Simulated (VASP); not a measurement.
Here is the system:

```yaml
crystal:
  lattice:
    - [0.00000, 3.74942, 3.74942]
    - [3.74942, 0.00000, 3.74942]
    - [3.74942, 3.74942, 0.00000]
  atoms:
    - { symbol: K, position: [0.25000, 0.25000, 0.25000] }
    - { symbol: K, position: [0.75000, 0.75000, 0.75000] }
    - { symbol: S, position: [0.00000, 0.00000, 0.00000] }
```

Calculation: PBEsol GGA, VASP's PBE PAW potentials (set 64) (plane waves; VASP). Settings: 520 eV cut-off, 5×5×5 Γ-centred mesh, Gaussian smearing of 0.050 eV, potentials K_sv S.

Give the stress tensor in GPa (positive for a compressed cell).

```
-1.10   0.00   0.00
 0.00  -1.10   0.00
 0.00   0.00  -1.10
```
The pressure is its mean diagonal, -1.10 GPa.

The compound is K2S in the antifluorite structure. This cell is one point of a volume scan, at 1.06 of the reference volume.
